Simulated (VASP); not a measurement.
All values below come from LDA (Ceperley-Alder, Perdew-Zunger) with spin-orbit coupling, VASP's LDA PAW potentials (set 64) (plane waves; VASP).

VASP ran on this input.

File KPOINTS:
```
Regular mesh
0
Gamma
  8 8 5
0 0 0
```

### INCAR
```
SYSTEM  =  MnSb
PREC  =  Accurate; ENCUT  =  400; LREAL  =  F
LASPH  =  T
EDIFF  =  1E-6; NELM  =  100; ALGO  =  Normal
LMAXMIX  =  4
ISMEAR  =  0; SIGMA  =  0.05
GGA_COMPAT  =  F
MAGMOM  =  0 0 2.1 0 0 2.1 0 0 -0.1 0 0 -0.1
LSORBIT  =  T
LWAVE  =  F; LCHARG  =  F; LORBIT  =  11
```

**POSCAR**
```
MnSb
1
    1.9493778585    -3.3764215621    -0.0000000000
    1.9493778585     3.3764215621     0.0000000000
    0.0000000000     0.0000000000     5.2749630300
Mn Sb
2 2
Direct
  0.0000000000   0.0000000000   0.5000000000
  0.0000000000   0.0000000000   0.0000000000
  0.3333330000   0.6666670000   0.2500000000
  0.6666670000   0.3333330000   0.7500000000
```

### KPOINTS_OPT
```
k-points along high-symmetry lines
5
Line-mode
Reciprocal
  0.000000   0.000000   0.000000 ! GAMMA
 -0.000000   0.500000   0.000000 ! M

 -0.000000   0.500000   0.000000 ! M
 -0.333333   0.666667   0.000000 ! K

 -0.333333   0.666667   0.000000 ! K
  0.000000   0.000000   0.000000 ! GAMMA

  0.000000   0.000000   0.000000 ! GAMMA
  0.000000   0.000000   0.500000 ! A

  0.000000   0.000000   0.500000 ! A
 -0.000000   0.500000   0.500000 ! L

 -0.000000   0.500000   0.500000 ! L
 -0.333333   0.666667   0.500000 ! H

 -0.333333   0.666667   0.500000 ! H
  0.000000   0.000000   0.500000 ! A

 -0.000000   0.500000   0.500000 ! L
 -0.000000   0.500000   0.000000 ! M

 -0.333333   0.666667   0.500000 ! H
 -0.333333   0.666667   0.000000 ! K
```

POTCAR, in this order: Mn_pv Sb (LDA.64 set). Program: vasp_ncl.

**Question.** What does the run give for the energy per atom (σ→0), band gap (over mesh and band path)?

**Answer.** 
The energy per atom (σ→0) is -7.405 eV/atom. The band gap (over mesh and band path) is none (metal, semimetal or under 0.01 eV).

### OSZICAR
```
...
DAV:  10    -0.296241413578E+02   -0.62378E-03   -0.10975E-02  3640   0.779E-01    0.531E-01
DAV:  11    -0.296235481896E+02    0.59317E-03   -0.13190E-03  4184   0.323E-01    0.283E-01
DAV:  12    -0.296235272139E+02    0.20976E-04   -0.35778E-04  3768   0.226E-01    0.168E-01
DAV:  13    -0.296235058104E+02    0.21404E-04   -0.10972E-04  3976   0.937E-02    0.771E-02
DAV:  14    -0.296235048775E+02    0.93283E-06   -0.93613E-06  3680   0.337E-02
   1 F= -.29623505E+02 E0= -.29619653E+02  d E =-.770416E-02  mag=     0.0000     0.0000     4.2515
       N       E                     dE             ncg
       N       E                     dE             ncg
```

The compound is MnSb in the NiAs type structure. It was relaxed first, which changed the volume by -19 %.
